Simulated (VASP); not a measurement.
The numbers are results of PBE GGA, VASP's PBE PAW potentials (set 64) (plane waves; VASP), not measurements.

The input files of a VASP run:

File KPOINTS:
```
Automatic mesh
0
Gamma
4 4 1
0 0 0
```

### INCAR
```
! general
SYSTEM  = Ge(100) with 2 H
PREC    = Normal
ENCUT   = 450
LREAL   = Auto   ! projection in real space or not
LASPH   = .TRUE.   ! aspherical one-centre terms
SYMPREC = 1E-4

! electronic loop
EDIFF   = 1E-6
NELM    = 100
NELMIN  = 4
ALGO    = Normal   ! blocked Davidson
LMAXMIX = 4   ! l cut-off of mixed one-centre charges

! smearing
ISMEAR  = 0
SIGMA   = 0.05

! functional
GGA     = PE   ! PBE

! output
LWAVE   = .FALSE.
LCHARG  = .FALSE.
LORBIT  = 11
LVHAR   = .TRUE.

! other
LDIPOL  = .TRUE.
IDIPOL  = 3
DIPOL   = 0.5 0.5 0.5
```

POSCAR:
```
Ge(100) with 2 H
1
    8.1458700000     0.0000000000     0.0000000000
    0.0000000000     8.1458700000     0.0000000000
    0.0000000000     0.0000000000    27.5352000000
Ge H
32 10
Direct
  0.0000000000   0.9992445033   0.3074908355
  0.2501049296   0.9994839253   0.3585581170
  0.2512584960   0.2479933904   0.4109881093
  0.0000000000   0.2476509925   0.4632348027
  0.0000000000   0.9970153654   0.5187274293
  0.2490172599   0.9895644846   0.5746246734
  0.2434388782   0.2547775136   0.6237332495
  0.0000000000   0.3529862382   0.6707455710
  0.0000000000   0.5000363266   0.3077751604
  0.2500258067   0.5000026288   0.3591048975
  0.2502968404   0.7507704706   0.4114557852
  0.0000000000   0.7473983089   0.4640865112
  0.0000000000   0.4954359901   0.5158361518
  0.2520519840   0.5018526977   0.5674584653
  0.2614144324   0.7330727485   0.6266776248
  0.0000000000   0.6607732525   0.6684675996
  0.5000000000   0.9996792748   0.3074534966
  0.7498950704   0.9994839253   0.3585581170
  0.7487415040   0.2479933904   0.4109881093
  0.5000000000   0.2477687271   0.4641480246
  0.5000000000   0.0005033230   0.5202452650
  0.7509827401   0.9895644846   0.5746246734
  0.7565611218   0.2547775136   0.6237332495
  0.5000000000   0.3772644760   0.6555372262
  0.5000000000   0.4997383128   0.3077816366
  0.7499741933   0.5000026288   0.3591048975
  0.7497031596   0.7507704706   0.4114557852
  0.5000000000   0.7520016961   0.4644691489
  0.5000000000   0.4992244552   0.5152361850
  0.7479480160   0.5018526977   0.5674584653
  0.7385855676   0.7330727485   0.6266776248
  0.5000000000   0.6754529070   0.6854541138
  0.0000000000   0.1515176772   0.2733215899
  0.0000000000   0.8488187650   0.2732426472
  0.0000000000   0.6509239749   0.2734901343
  0.0000000000   0.3485200589   0.2734180029
  0.5000000000   0.1512825737   0.2732804821
  0.5000000000   0.8482944291   0.2730182014
  0.5000000000   0.6510820096   0.2734257467
  0.5000000000   0.3486076071   0.2733921461
  0.0000000000   0.2722093039   0.7230955098
  0.0000000000   0.7215337321   0.7233265371
```

POTCAR, in this order: Ge H (PBE.64 set). Program: vasp_std. Read from the step before: WAVECAR.

The run wrote:

**OSZICAR**
```
       N       E                     dE             d eps       ncg     rms          rms(c)
DAV:   1    -0.172413370303E+03   -0.17241E+03   -0.22942E-05  1587   0.153E-02    0.332E-03
DAV:   2    -0.172413367850E+03    0.24524E-05   -0.11236E-05  1844   0.190E-02    0.208E-03
DAV:   3    -0.172413367346E+03    0.50457E-06   -0.16154E-06  1484   0.646E-03    0.101E-03
DAV:   4    -0.172413367210E+03    0.13574E-06   -0.15015E-06  1460   0.278E-03
   1 F= -.17241337E+03 E0= -.17241337E+03  d E =-.160131E-05
```

**OUTCAR**
```
------------------------ aborting loop because EDIFF is reached ----------------------------------------
  FORCE on cell =-STRESS in cart. coord.  units (eV):
  Direction    XX          YY          ZZ          XY          YZ          ZX
  --------------------------------------------------------------------------------------
  Total        0.2764651      4.6380189     -4.0203579      0.0000000      1.1599616      0.0000000
  in kB        0.2424308      4.0670537     -3.5254301      0.0000000      1.0171641      0.0000000
  external PRESSURE =       0.2613514 kB  Pullay stress =       0.0000000 kB
  volume of cell :     1827.10
      direct lattice vectors                 reciprocal lattice vectors
     8.145870000  0.000000000  0.000000000     0.122761596  0.000000000  0.000000000
     0.000000000  8.145870000  0.000000000     0.000000000  0.122761596  0.000000000
     0.000000000  0.000000000 27.535200000     0.000000000  0.000000000  0.036317150
 POSITION                                       TOTAL-FORCE (eV/Angst)
 -----------------------------------------------------------------------------------
      0.00000      8.13972      8.46682         0.000000      0.132521      0.013980
      2.03732      8.14167      9.87297        -0.000147     -0.043654     -0.032495
      2.04672      2.02012     11.31664        -0.030868     -0.019093      0.089977
      0.00000      2.01733     12.75526         0.000000     -0.167495      0.170698
      0.00000      8.12156     14.28326         0.000000      0.009699      0.134205
      2.02846      8.06086     15.82241        -0.068892      0.155843     -0.071569
      1.98302      2.07538     17.17462         0.009777     -0.032194     -0.054823
      0.00000      2.87538     18.46911         0.000000     -0.353293      0.164119
      0.00000      4.07323      8.47465         0.000000     -0.065429      0.006259
      2.03668      4.07296      9.88803         0.033098     -0.010516      0.028974
      2.03889      6.11568     11.32952         0.010779      0.053023      0.059267
      0.00000      6.08821     12.77871         0.000000      0.084516      0.081619
      0.00000      4.03576     14.20365         0.000000     -0.035909     -0.068208
      2.05318      4.08803     15.62508         0.007007     -0.021547     -0.209497
      2.12945      5.97152     17.25569         0.086064     -0.061775     -0.071353
      0.00000      5.38257     18.40639         0.000000      0.281266      0.356603
      4.07294      8.14326      8.46579         0.000000     -0.054479     -0.037272
      6.10855      8.14167      9.87297         0.000147     -0.043654     -0.032495
      6.09915      2.02012     11.31664         0.030868     -0.019093      0.089977
      4.07294      2.01829     12.78041         0.000000     -0.108298      0.108082
      4.07294      0.00410     14.32506         0.000000     -0.034035     -0.000262
      6.11741      8.06086     15.82241         0.068892      0.155843     -0.071569
      6.16285      2.07538     17.17462        -0.009777     -0.032194     -0.054823
      4.07294      3.07315     18.05035         0.000000      0.108550     -0.030102
      4.07294      4.07080      8.47483         0.000000      0.011625     -0.028809
      6.10919      4.07296      9.88803        -0.033098     -0.010516      0.028974
      6.10698      6.11568     11.32952        -0.010779      0.053023      0.059267
      4.07294      6.12571     12.78925         0.000000      0.098537      0.070451
      4.07294      4.06662     14.18713         0.000000      0.040531     -0.070345
      6.09269      4.08803     15.62508        -0.007007     -0.021547     -0.209497
      6.01642      5.97152     17.25569        -0.086064     -0.061775     -0.071353
      4.07294      5.50215     18.87412         0.000000      0.027246      0.048069
      0.00000      1.23424      7.52596         0.000000     -0.081646      0.034175
      0.00000      6.91437      7.52379         0.000000     -0.046568     -0.060360
      0.00000      5.30234      7.53061         0.000000      0.007425     -0.011382
      0.00000      2.83900      7.52862         0.000000      0.043589      0.035254
      4.07294      1.23233      7.52483         0.000000     -0.025322      0.001195
      4.07294      6.91010      7.51761         0.000000      0.061609      0.019495
      4.07294      5.30363      7.52883         0.000000     -0.036054      0.020018
      4.07294      2.83971      7.52791         0.000000      0.020174      0.014551
      0.00000      2.21738     19.91058         0.000000      0.158079     -0.204014
      0.00000      5.87752     19.91694         0.000000     -0.117015     -0.244985
 -----------------------------------------------------------------------------------
    total drift:                                0.000000      0.136839     -0.305277
  FREE ENERGIE OF THE ION-ELECTRON SYSTEM (eV)
  ---------------------------------------------------
  free  energy   TOTEN  =      -172.4133672101 eV

  energy  without entropy=     -172.4133656088  energy(sigma->0) =     -172.41336641

 total charge

# of ion       s       p       d       tot
------------------------------------------
    1        1.103   1.365   0.081   2.549
    2        1.122   1.238   0.054   2.414
    3        1.130   1.207   0.055   2.392
    4        1.135   1.193   0.053   2.381
    5        1.142   1.153   0.048   2.343
    6        1.143   1.140   0.049   2.332
    7        1.142   1.188   0.050   2.380
    8        1.111   1.249   0.065   2.425
    9        1.103   1.362   0.080   2.546
   10        1.123   1.229   0.053   2.405
   11        1.131   1.205   0.054   2.390
   12        1.135   1.193   0.053   2.381
   13        1.139   1.205   0.055   2.399
   14        1.141   1.200   0.057   2.398
   15        1.140   1.176   0.053   2.368
   16        1.112   1.261   0.065   2.437
   17        1.103   1.363   0.081   2.547
   18        1.122   1.238   0.054   2.414
   19        1.130   1.207   0.055   2.392
   20        1.134   1.196   0.053   2.383
   21        1.138   1.162   0.049   2.349
   22        1.143   1.140   0.049   2.332
   23        1.142   1.188   0.050   2.380
   24        1.207   1.037   0.043   2.288
   25        1.103   1.362   0.080   2.546
   26        1.123   1.229   0.053   2.405
   27        1.131   1.205   0.054   2.390
   28        1.133   1.194   0.053   2.380
   29        1.131   1.224   0.057   2.411
   30        1.141   1.200   0.057   2.398
   31        1.140   1.176   0.053   2.368
   32        1.245   0.987   0.037   2.268
   33        0.536   0.014   0.000   0.549
   34        0.539   0.014   0.000   0.553
   35        0.538   0.014   0.000   0.551
   36        0.536   0.014   0.000   0.549
   37        0.537   0.014   0.000   0.551
   38        0.536   0.014   0.000   0.550
   39        0.536   0.014   0.000   0.550
   40        0.537   0.014   0.000   0.550
   41        0.521   0.010   0.000   0.532
   42        0.521   0.010   0.000   0.531
...
```
(Selected blocks of OUTCAR.)

This is a static run at fixed atoms, and its electronic loop converged. The geometry is not fully relaxed: forces on the atoms reach 0.45 eV/Å, so the energy is not that of the relaxed surface.

The cell is a thin slab with vacuum, built from Ge (diamond).
